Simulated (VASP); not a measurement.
Computed with LDA (Ceperley-Alder, Perdew-Zunger), VASP's LDA PAW potentials (set 64) (plane waves; VASP 6.6.1).

VASP input:

**KPOINTS**
```
kpoints
0
G
 16 16 16
0 0 0
```

**INCAR**
```
SYSTEM = Be2C
PREC = Accurate; ENCUT = 520; LREAL = .FALSE.
LASPH = .TRUE.; NBANDS = 24
EDIFF = 1E-7; NELM = 100; ALGO = Normal
ISMEAR = 0; SIGMA = 0.01
LWAVE = .FALSE.; LCHARG = .FALSE.; NEDOS = 1001
LOPTICS = .TRUE.; CSHIFT = 0.1
```

### POSCAR
```
Be2C
1
    0.0000000000     2.1360671426     2.1360671426
    2.1360671426     0.0000000000     2.1360671426
    2.1360671426     2.1360671426     0.0000000000
Be C
2 1
Direct
  0.2500000000   0.2500000000   0.2500000000
  0.7500000000   0.7500000000   0.7500000000
  0.0000000000   0.0000000000   0.0000000000
```

POTCAR, in this order: Be C (LDA.64 set). Program: vasp_std.

What VASP printed:

### OSZICAR
```
       N       E                     dE             d eps       ncg     rms          rms(c)
DAV:   1     0.413255678871E+01    0.41326E+01   -0.34770E+03  6960   0.305E+02
DAV:   2    -0.202256782815E+02   -0.24358E+02   -0.23331E+02  8968   0.798E+01
DAV:   3    -0.206686649195E+02   -0.44299E+00   -0.44126E+00  8848   0.792E+00
DAV:   4    -0.206690066875E+02   -0.34177E-03   -0.34176E-03  8016   0.268E-01
DAV:   5    -0.206690069633E+02   -0.27582E-06   -0.27581E-06  8856   0.759E-03    0.561E+00
DAV:   6    -0.195257958810E+02    0.11432E+01   -0.25166E+00  7744   0.401E+00    0.215E+00
DAV:   7    -0.194520855798E+02    0.73710E-01   -0.13660E-01  8672   0.115E+00    0.131E+00
DAV:   8    -0.194308934859E+02    0.21192E-01   -0.72489E-03  8376   0.402E-01    0.222E-01
DAV:   9    -0.194307252634E+02    0.16822E-03   -0.25215E-04  8208   0.634E-02    0.108E-01
DAV:  10    -0.194307210483E+02    0.42151E-05   -0.16620E-05  8392   0.169E-02    0.625E-03
DAV:  11    -0.194307208923E+02    0.15601E-06   -0.31631E-07  8360   0.248E-03    0.116E-03
DAV:  12    -0.194307209052E+02   -0.12917E-07   -0.13339E-08  5904   0.457E-04
   1 F= -.19430721E+02 E0= -.19430721E+02  d E =-.758301E-33
 imaginary and real dielectric function
```

### OUTCAR
```
------------------------ aborting loop because EDIFF is reached ----------------------------------------
  FORCE on cell =-STRESS in cart. coord.  units (eV):
  Direction    XX          YY          ZZ          XY          YZ          ZX
  --------------------------------------------------------------------------------------
  Total        0.0067751      0.0067751      0.0067751      0.0000000     -0.0000000      0.0000000
  in kB        0.5568671      0.5568671      0.5568671      0.0000000     -0.0000000      0.0000000
  external PRESSURE =       0.5568671 kB  Pullay stress =       0.0000000 kB
  volume of cell :       19.49
      direct lattice vectors                 reciprocal lattice vectors
     0.000000000  2.136067143  2.136067143    -0.234075039  0.234075039  0.234075039
     2.136067143  0.000000000  2.136067143     0.234075039 -0.234075039  0.234075039
     2.136067143  2.136067143  0.000000000     0.234075039  0.234075039 -0.234075039
  FREE ENERGIE OF THE ION-ELECTRON SYSTEM (eV)
  ---------------------------------------------------
  free  energy   TOTEN  =       -19.4307209052 eV

  energy  without entropy=      -19.4307209052  energy(sigma->0) =      -19.43072091

 plasma frequency squared (from intraband transitions) (eV^2)
  --------------------------------------------------------------------------------------
       0.000      -0.000       0.000
      -0.000       0.000       0.000
       0.000      -0.000       0.000

 plasma frequency squared (from interband transitions, int dw w eps(2)(w)) (eV^2)
  --------------------------------------------------------------------------------------
     527.613       0.000      -0.000      -0.000       0.000       0.000
      -0.000       0.000     527.613       0.000      -0.000      -0.000
       0.000      -0.000      -0.000       0.000     527.613       0.000
```
(Selected blocks of OUTCAR.)

The compound is Be2C in the antifluorite structure. It was relaxed first.
